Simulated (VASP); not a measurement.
Input:

```
Co2Si
1.0
    3.71050     0.00000     0.00000
    0.00000     4.87398     0.00000
    0.00000     0.00000     7.03330
Co Si
8 4
Direct
  0.25000   0.53637   0.78239
  0.25000   0.03637   0.71761
  0.75000   0.46363   0.21761
  0.75000   0.96363   0.28239
  0.25000   0.17381   0.06489
  0.25000   0.67381   0.43511
  0.75000   0.82619   0.93511
  0.75000   0.32619   0.56489
  0.25000   0.70298   0.10559
  0.25000   0.20298   0.39441
  0.75000   0.29702   0.89441
  0.75000   0.79702   0.60559
```
The run started spin-polarised and ended ferromagnetic, with 2.15 μB per cell.

Method: PBE GGA, VASP's PBE PAW potentials (set 64) (plane waves; VASP 6.6.1). Run with 400 eV cut-off, 9×7×5 Γ-centred mesh, tetrahedra with Blöchl corrections, potentials Co Si.

**Question.** Tabulate the total density of states (states/eV per cell) against energy (eV; zero at the valence-band maximum or, without a gap, the Fermi level).

**Answer.** 
| E (eV) | DOS (states/eV) |
|---|---|
| -9.94 | 1.78 |
| -9.73 | 1.72 |
| -9.52 | 2.00 |
| -9.22 | 2.18 |
| -9.01 | 2.44 |
| -8.80 | 3.36 |
| -8.60 | 4.70 |
| -8.39 | 3.18 |
| -8.08 | 1.55 |
| -7.88 | 1.14 |
| -7.67 | 0.14 |
| -7.47 | 0.00 |
| -7.26 | 0.00 |
| -6.95 | 0.10 |
| -6.75 | 1.40 |
| -6.54 | 3.85 |
| -6.33 | 4.42 |
| -6.13 | 4.56 |
| -5.82 | 4.65 |
| -5.61 | 3.15 |
| -5.41 | 3.24 |
| -5.20 | 4.26 |
| -5.00 | 3.57 |
| -4.69 | 5.80 |
| -4.48 | 8.99 |
| -4.28 | 8.64 |
| -4.07 | 10.7 |
| -3.87 | 9.17 |
| -3.56 | 9.88 |
| -3.35 | 12.2 |
| -3.15 | 13.0 |
| -2.94 | 10.7 |
| -2.63 | 17.5 |
| -2.42 | 17.0 |
| -2.22 | 16.3 |
| -2.01 | 18.4 |
| -1.81 | 17.1 |
| -1.50 | 18.1 |
| -1.29 | 23.8 |
| -1.09 | 23.4 |
| -0.88 | 26.7 |
| -0.68 | 25.1 |
| -0.37 | 15.6 |
| -0.16 | 16.6 |
| 0.04 | 8.43 |
| 0.25 | 11.4 |
| 0.46 | 6.96 |
| 0.77 | 4.85 |
| 0.97 | 5.04 |
| 1.18 | 5.45 |
| 1.38 | 5.17 |
| 1.59 | 4.08 |
| 1.90 | 3.85 |
| 2.10 | 4.38 |
| 2.31 | 4.49 |
| 2.51 | 4.76 |
| 2.72 | 3.31 |
| 3.03 | 2.45 |
| 3.23 | 2.56 |
| 3.44 | 2.78 |
Both spins are summed. With 53 bands per spin, the last few rows may lack some states. Within 2 eV below the Fermi level the largest weight inside VASP's projection spheres is Co d.

The compound is Co2Si in the sg62 structure. It was relaxed first.
